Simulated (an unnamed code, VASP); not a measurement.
**Zr2CO2: VASP beside the unnamed code**

Wanted: the spread between two codes on one cell, functional and k mesh. Of the first pair: The structure shown is the start of the unnamed-code relaxation below; VASP solves that cell, so the two are compared at the walk's first step.

Method: plane waves, with VASP 6.6.1 beside it; PBE, in the unnamed code.

## 1. Set-up

The cell holds 5 atoms: 1 C, 2 Zr and 2 O. Cell: a = 3.544 Å, b = 3.544 Å, c = 36.600 Å, α = 90.0°, β = 90.0°, γ = 120.0°. It derives from C1O2Zr2. Vacuum lies along c.

As a file:

```cif
data_structure
_symmetry_space_group_name_H-M 'P 1'
_symmetry_Int_Tables_number 1
_cell_length_a 3.5441
_cell_length_b 3.5441
_cell_length_c 36.6000
_cell_angle_alpha 90.000
_cell_angle_beta 90.000
_cell_angle_gamma 120.000
_cell_volume 398.14
loop_
_atom_site_label
_atom_site_type_symbol
_atom_site_fract_x
_atom_site_fract_y
_atom_site_fract_z
_atom_site_occupancy
C1 C 0.00000 0.00000 0.50000 1
Zr2 Zr 0.33333 0.66667 0.53415 1
Zr3 Zr 0.66667 0.33333 0.46585 1
O4 O 0.66667 0.33333 0.56421 1
O5 O 0.33333 0.66667 0.43579 1
```

## 2. The unnamed code: relaxation, PBE

The unnamed code runs on its PAW soft_1 files.

The two programs are compared at the cell with which this relaxation starts, whose forces are those of its first step.

Contents of input.yaml:

```yaml
crystal:
  lattice:
    - [3.54413532, 0.0, 0.0]
    - [-1.77206766, 3.0693112216, 0.0]
    - [0.0, 0.0, 36.6]
  atoms:
    - { symbol: C, position: [0.0, 0.0, 0.5] }
    - { symbol: Zr, position: [0.3333333333, 0.6666666667, 0.5341530055] }
    - { symbol: Zr, position: [0.6666666667, 0.3333333333, 0.4658469945] }
    - { symbol: O, position: [0.6666666667, 0.3333333333, 0.5642076503] }
    - { symbol: O, position: [0.3333333333, 0.6666666667, 0.4357923497] }
  periodic: [true, true, false]
kpoints:
  mp_grid: { grid: [9, 9, 1] }
hamiltonian:
  xc: pbe
  pseudopotentials: { kind: paw, paw: { folder: soft_1 } }
scf:
  occupations: { method: fermi_dirac, width: 0.02 }
relax:
  f_tol: 0.01
  max_steps: 100
  cell: {}
```

Launch:

```bash
dft run input.yaml --threads 3 --pin off --max-ram 92160MiB --backend cuda --events-out ev --progress --plain --runs-dir out --devices 1 --max-vram 13GiB
```

Numbers of over 12 decimals in the logs are rounded to 6 here.

Output:

```text
GPUs: using 1 of 1 available (devices: 1).
Engine: dft, x86_64-unknown-linux-gnu
Pseudopotentials: kind: paw
Pseudopotential: C, paw, valence charge 4, recommended cutoff 420 eV (normal), soft_1/C.paw
Pseudopotential: Zr, paw, valence charge 12, recommended cutoff 420 eV (normal), soft_1/Zr.paw
Pseudopotential: O, paw, valence charge 6, recommended cutoff 420 eV (normal), soft_1/O.paw
Functional definition: PBE
  parameter kappa = 0.804
  parameter beta = 0.066725
  exchange = pbe_x(kappa = kappa, mu = beta*pi^2/3)
  correlation = pbe_c(beta = beta)
device memory: the entry about to start is reckoned to put 2.0 GiB on a device that reports 40.1 GiB free (of which the cap on the GPU budget leaves the run 13.0 GiB)
GPU FFT provider: cuFFT
GPU libraries: cuBLAS 13.8.2, cuFFT 12.4.0, cuSOLVER 12.3.4
Crystal: 5 atoms, lattice volume = 398.137 Å³
Basis set: ecut = 420 eV, 7713 PW (Γ), exchange–correlation on 48×48×500 points (8 copies of the dense FFT grid, shifted against one another)
Bands: 25, of which v1, the nominal top of the filled ones, is band 20 counted from 1 (19 counted from 0)
Symmetry: 12 space group operations
Space group: P-3m1 (ITA 164), of the structure as read, at distance tolerance 7.4e-5 Å
k-points: 12 of 81
Non-local potential: C, projectors of the file, l = 0: 2, l = 1: 2, l = 2: 1
Non-local potential: Zr, projectors of the file, l = 0: 3, l = 1: 2, l = 2: 2, l = 3: 1
Non-local potential: O, projectors of the file, l = 0: 2, l = 1: 2, l = 2: 1
PAW form: soft (Blöchl's): semilocal exchange-correlation on the pseudo side does not see the compensation charge
PAW one-centre angular grid: C, 110 points (default); XC on 64 Gauss nodes
PAW one-centre angular grid: Zr, 590 points (default); XC on 64 Gauss nodes
PAW one-centre angular grid: O, 110 points (default); XC on 64 Gauss nodes
Initial density: superposition of atomic densities (neutral atoms: chi_scale 0, normalization atom)
Initial wavefunctions: pseudopotential atomic-orbital guess
GPU buffer pool allocated for 144000 grid points (all kernels)
GPU transforms: local potential and band sums: pruned to the plane-wave sphere, on 24×24×250
Functional: x = pbe(κ = 0.804, μ = 0.219515), c = pbe(β = 0.066725)
SCF iter   1: F=—  HF=-9764.306447 eV  |F-HF|=—  |Δ(HF+E_count)|=         —  Δρ=7.02e-2  dr2=2.74e1  ethr=3.10e-3  ⟨swp⟩=12.0  Hψ=2235  notcnv=0
preconditioner: auto → Resta (q_TF=auto, 1.860 Å⁻¹)  ε∞=1.5  [insulator: Δε(μ)=3.050 eV  Ē_g=16.481 eV  σ=0.020 eV  W_gap=1.00  n_scr=20 (ndim 8)  ℏωp=11.2 eV  f_vac=0.775  D(μ)=0.00/eV (n_scr^D=0)  ε∞_Penn≈1.5  vacuum switching on, ρ_ref=2.0e-2 e/Å³]
SCF iter   2: F=—  HF=-9762.508323 eV  |F-HF|=—  |Δ(HF+E_count)|=    1.80e0  Δρ=8.85e-2  dr2=3.95e1  ethr=3.10e-3  ⟨swp⟩=5.8  Hψ=1132  notcnv=0  defer=13
preconditioner: auto → LDOS  [insulator: Δε(μ)=0.126 eV  Ē_g=6.962 eV  σ=0.020 eV  W_gap=0.71  n_scr=20 (ndim 8)  ℏωp=9.1 eV  f_vac=0.784  D(μ)=1.91/eV (n_scr^D=10)  ε∞_Penn≈2.7  β→1.0]
SCF iter   3: F=—  HF=-9757.986158 eV  |F-HF|=—  |Δ(HF+E_count)|=    4.52e0  Δρ=1.31e-2  dr2=1.07e0  ethr=3.10e-3  ⟨swp⟩=5.4  Hψ=1030  notcnv=0
SCF iter   4: F=—  HF=-9757.848187 eV  |F-HF|=—  |Δ(HF+E_count)|=   1.38e-1  Δρ=5.80e-3  dr2=2.80e-1  ethr=2.67e-3  ⟨swp⟩=3.8  Hψ=591  notcnv=0  defer=12
SCF iter   5: F=—  HF=-9757.825937 eV  |F-HF|=—  |Δ(HF+E_count)|=   2.22e-2  Δρ=2.80e-3  dr2=7.52e-2  ethr=7.00e-4  ⟨swp⟩=3.7  Hψ=641  notcnv=0  defer=12
SCF iter   6: F=—  HF=-9757.812777 eV  |F-HF|=—  |Δ(HF+E_count)|=   1.32e-2  Δρ=1.46e-3  dr2=1.71e-2  ethr=1.88e-4  ⟨swp⟩=5.4  Hψ=602  notcnv=0
SCF iter   7: F=—  HF=-9757.811568 eV  |F-HF|=—  |Δ(HF+E_count)|=   1.21e-3  Δρ=8.48e-4  dr2=4.59e-3  ethr=4.28e-5  ⟨swp⟩=3.8  Hψ=727  notcnv=0
SCF iter   8: F=—  HF=-9757.810637 eV  |F-HF|=—  |Δ(HF+E_count)|=   9.30e-4  Δρ=5.31e-4  dr2=2.03e-3  ethr=1.15e-5  ⟨swp⟩=2.2  Hψ=486  notcnv=0
SCF iter   9: F=—  HF=-9757.810155 eV  |F-HF|=—  |Δ(HF+E_count)|=   4.83e-4  Δρ=1.10e-4  dr2=5.01e-5  ethr=5.07e-6  ⟨swp⟩=2.9  Hψ=663  notcnv=0
SCF iter  10: F=—  HF=-9757.810160 eV  |F-HF|=—  |Δ(HF+E_count)|=   5.02e-6  Δρ=5.79e-5  dr2=1.42e-5  ethr=1.25e-7  ⟨swp⟩=2.9  Hψ=652  notcnv=0
[...]
SCF 1 converged in 12 iterations: F = -9757.810154 eV  dr2 = 6.78e-8
  greatest PAW one-centre occupation: 0.997 electrons in one spin orbital (limit 2), on the Zr atom at site 2 (counted from 0), in its partial waves of l = 0
[...]
basis re-selected at this cell: Δ(F+E_penalty+E_count) = +6.020e-3 eV, ΔP = -0.149 N/m vs the last step (what re-selecting the basis moved, of the pressure what is left beyond the Pulay correction that the steps carried, after the strain that the cell walked since its last selection, with what the two solves' SCF thresholds leave and, on support functions, any second-order correction that the steps lacked; it is no m [...]
device memory: the entry about to start is reckoned to put 1.9 GiB on a device that reports 40.1 GiB free (of which the cap on the GPU budget leaves the run 13.0 GiB)
GPU FFT provider: cuFFT
GPU libraries: cuBLAS 13.8.2, cuFFT 12.4.0, cuSOLVER 12.3.4
Crystal: 5 atoms, lattice volume = 346.737 Å³
GPU buffer pool allocated for 144000 grid points (all kernels)
GPU transforms: local potential and band sums: pruned to the plane-wave sphere, on 24×24×250
[...]
preconditioner: auto → Resta (q_TF=auto, 1.904 Å⁻¹)  ε∞=2.1  [insulator: Δε(μ)=0.988 eV  Ē_g=9.492 eV  σ=0.020 eV  W_gap=1.00  n_scr=22 (ndim 8)  ℏωp=9.8 eV  f_vac=0.789  D(μ)=0.00/eV (n_scr^D=0)  ε∞_Penn≈2.1  vacuum switching on, ρ_ref=6.5e-3 e/Å³]
[...]
SCF iter   4: F=—  HF=-9759.705592 eV  |F-HF|=—  |Δ(HF+E_count)|=   2.56e-8  Δρ=6.98e-6  dr2=2.73e-7  ethr=1.04e-9  ⟨swp⟩=3.2  Hψ=612  notcnv=0
SCF iter   5: F=-9759.705592 eV  HF=-9759.705592 eV  |F-HF|=9.13e-10  |Δ(HF+E_count)|=   3.51e-8  Δρ=2.11e-6  dr2=1.04e-8  ethr=6.30e-11  ⟨swp⟩=5.8  Hψ=1741  notcnv=0
SCF 9 converged in 5 iterations: F = -9759.705592 eV  dr2 = 1.04e-8
relax step   9: F+E_penalty+E_count = -9759.70559244 eV  Δ(F+E_penalty+E_count) = -1.239e-4 eV  max|allowed force component| = 8.183e-4 eV/Å  Δτ_max = 0.0009 Å  P = -0.009 N/m  Ω = 346.737 Å³  energy of the carried Pulay correction = +8.451e-5 eV  fix = [c, alpha, beta]  reactions: c -0.000 N/m  (5 SCF iters, dr2 threshold 2.52e-8 eV, accepted)
device memory: the entry about to start is reckoned to put 2.0 GiB on a device that reports 40.1 GiB free (of which the cap on the GPU budget leaves the run 13.0 GiB)
GPU FFT provider: cuFFT
GPU libraries: cuBLAS 13.8.2, cuFFT 12.4.0, cuSOLVER 12.3.4
GPU buffer pool allocated for 144000 grid points (all kernels)
GPU transforms: local potential and band sums: pruned to the plane-wave sphere, on 24×24×250
iter 1 solved again at ethr=2.28e-7 eV; its pass at ethr=3.10e-3 eV (dr2=9.11e-5 eV) is discarded
SCF iter   1: F=—  HF=-9759.705472 eV  |F-HF|=—  |Δ(HF+E_count)|=         —  Δρ=3.32e-6  dr2=1.35e-8  ethr=2.28e-7  ⟨swp⟩=6.7  Hψ=3726  notcnv=0
eigensolver tolerance schedule: the retry pair's looser diagonalisation over-reported the residual by 6731.14 of it (diagonalisation noise at 0.98 of the residual, at the tolerance the schedule requests for it); recorded, not acted on — ethr = c·dr2/N_el stays at c = 1.0e-1
preconditioner: auto → Resta (q_TF=auto, 1.904 Å⁻¹)  ε∞=2.1  [insulator: Δε(μ)=0.987 eV  Ē_g=9.491 eV  σ=0.020 eV  W_gap=1.00  n_scr=22 (ndim 8)  ℏωp=9.8 eV  f_vac=0.789  D(μ)=0.00/eV (n_scr^D=0)  ε∞_Penn≈2.1  vacuum switching on, ρ_ref=6.5e-3 e/Å³]
SCF iter   2: F=—  HF=-9759.705487 eV  |F-HF|=—  |Δ(HF+E_count)|=   1.47e-5  Δρ=1.88e-6  dr2=7.09e-9  ethr=3.38e-11  ⟨swp⟩=6.0  Hψ=1128  notcnv=0
SCF iter   3: F=—  HF=-9759.705487 eV  |F-HF|=—  |Δ(HF+E_count)|=  9.71e-10  Δρ=8.46e-7  dr2=2.09e-9  ethr=1.77e-11  ⟨swp⟩=2.8  Hψ=516  notcnv=0
SCF iter   4: F=—  HF=-9759.705487 eV  |F-HF|=—  |Δ(HF+E_count)|=  5.04e-10  Δρ=3.06e-7  dr2=3.00e-10  ethr=5.23e-12  ⟨swp⟩=2.8  Hψ=548  notcnv=0
SCF iter   5: F=—  HF=-9759.705487 eV  |F-HF|=—  |Δ(HF+E_count)|=  1.31e-10  Δρ=1.39e-7  dr2=1.12e-10  ethr=1.00e-12  ⟨swp⟩=3.2  Hψ=576  notcnv=0
SCF iter   6: F=—  HF=-9759.705487 eV  |F-HF|=—  |Δ(HF+E_count)|=  4.00e-11  Δρ=8.82e-8  dr2=3.20e-11  ethr=1.00e-12  ⟨swp⟩=2.3  Hψ=440  notcnv=0
SCF iter   7: F=-9759.705487 eV  HF=-9759.705487 eV  |F-HF|=6.73e-11  |Δ(HF+E_count)|=  8.73e-11  Δρ=2.29e-8  dr2=1.87e-12  ethr=1.00e-12  ⟨swp⟩=12.3  Hψ=2183  notcnv=0
SCF 10 converged in 7 iterations: F = -9759.705487 eV  dr2 = 1.87e-12
relax step  10: F+E_penalty+E_count = -9759.70548707 eV  Δ(F+E_penalty+E_count) = +1.054e-4 eV  max|allowed force component| = 8.735e-4 eV/Å  Δτ_max = 0.0000 Å  P = -0.011 N/m  Ω = 346.737 Å³  fix = [c, alpha, beta]  reactions: c -0.000 N/m  stress off target by 1.05e-2 N/m on what of the cell is left free  SCF on the basis re-selected at this cell (its energy is not comparable with the rows above)  (7 SCF iters)
basis re-selected at this cell: Δ(F+E_penalty+E_count) = +1.054e-4 eV, ΔP = -0.002 N/m vs the last step (what re-selecting the basis moved, of the pressure what is left beyond the Pulay correction that the steps carried, after the strain that the cell walked since its last selection, with what the two solves' SCF thresholds leave and, on support functions, any second-order correction that the steps lacked; it is no m [...]
SCF converged after 7 iterations
Free energy (F): -9759.705487 eV
Harris-Foulkes:  -9759.705487 eV  (|F-HF|=6.73e-11)
Internal energy: -9759.705487 eV  (E = F + TS)
E sigma→0 (E₀):  -9759.705487 eV
Fermi energy:    -4.844771 eV
--- Per-component energies (eV) ---
  E_band       = -882.977119
  E_kinetic    = 1055.592903
  E_local      = -111227.932982  (includes V_loc(G=0)·N_el)
  E_nonlocal   = 272.454324
  E_hartree    = 54953.530876
  E_xc         = -502.240062
  E_vxc        = -609.605598  (∫ρ·V_xc dr)
  E_paw        = -6351.153743  (= ΣΔE_a)
  E_vpaw       = -280.548860  (= ΣTr[D̂ρ^β])
  E_aug_tail   = 0.001501  (compensation charges beyond the density's cutoff)
  E_ewald      = 52040.041696
  E_smearing   = -0.000000  (= −TS)
  E_closure    = -0.000000  (closes the sum)
  Σ components = -9759.705487   (vs F -9759.705487, Δ=0.00e0)
--- Forces (eV/Å), atoms counted from 1 ---
  atom   1  C      0.00000000     0.00000000     0.00000000
  atom   2  Zr    -0.00000000     0.00000000    -0.00049185
  atom   3  Zr     0.00000000    -0.00000000     0.00049185
  atom   4  O      0.00000000     0.00000000     0.00087346
  atom   5  O     -0.00000000    -0.00000000    -0.00087346
  max |Σ_I F_I| component: 3.70e-17 eV/Å
--- 2D stress c σ (N/m, compression-positive) ---
       -0.010529      -0.000000      -0.000000
       -0.000000      -0.010529      -0.000000
       -0.000000      -0.000000      -0.000000
  P = ½ c Tr σ = -0.0105 N/m
--- Band table (eV; the first three rows and the last of 12) ---
  k-point 0: bands = [... 16 lower, -9.4664, -6.5060, -5.3272, -5.3272, -3.4961, -3.4961, -3.0645, -2.0939, ... 1 higher]
  k-point 1: bands = [... 16 lower, -9.2881, -6.3372, -6.1589, -5.7307, -3.5928, -2.9918, -2.8347, -2.0126, ... 1 higher]
  k-point 2: bands = [... 16 lower, -9.0463, -7.3840, -6.2990, -6.2391, -3.9683, -2.3843, -2.2694, -1.5289, ... 1 higher]
  k-point 11: bands = [... 16 lower, -8.9725, -7.5937, -7.5583, -7.5583, -3.2034, -2.2919, -2.2919, -1.4840, ... 1 higher]
--- Relaxed structure (8 steps of the walk, 8 accepted, 2 SCFs on fresh bases) ---
  F+E_penalty+E_count = -9759.70548707 eV   max|allowed force component| = 8.735e-4 eV/Å   (the final SCF, on the basis selected at the relaxed cell)
  cell:  # Å, volume = 346.7367 Å³
    - [3.307456, 0.0, 0]
    - [-1.653728, 2.864341, 0]
    - [0, 0, 36.6]
  atoms:
    - { symbol: C, position: [0, 0, 0.500000] }
    - { symbol: Zr, position: [0.333333, 0.666667, 0.538202] }
    - { symbol: Zr, position: [0.666667, 0.333333, 0.461798] }
    - { symbol: O, position: [0.666667, 0.333333, 0.563296] }
    - { symbol: O, position: [0.333333, 0.666667, 0.436704] }
```

Run time: 19 s. Hardware: 1 × NVIDIA H100 80GB HBM3 (shared by up to 6 runs) with 3 threads of AMD EPYC 7R13 (Zen 3), shared host; peak memory 1 GiB.

In the SCF lines HF is the Harris–Foulkes energy and dr2 the Hartree energy of the density residual, in eV; the loop may stop once dr2 is under the threshold and the program's other checks hold. Hψ counts applications of the Hamiltonian.

(Continued in part 2 of 2.)

[Lines on the potential files, build, host, timing and source positions are cut from VASP's logs without a mark.]

[Logs are printed without paths, hosts, clocks, repeated set-up lines and the standing remarks that a program may print on its own settings, such as how far it seeks lower states.]

[Hosts, paths, dates, database ids (printed as entryN), source tags and the programs' standing remarks are cut or masked in the printed files.]

[VASP runs that did not converge can be left out without a line of their own.]
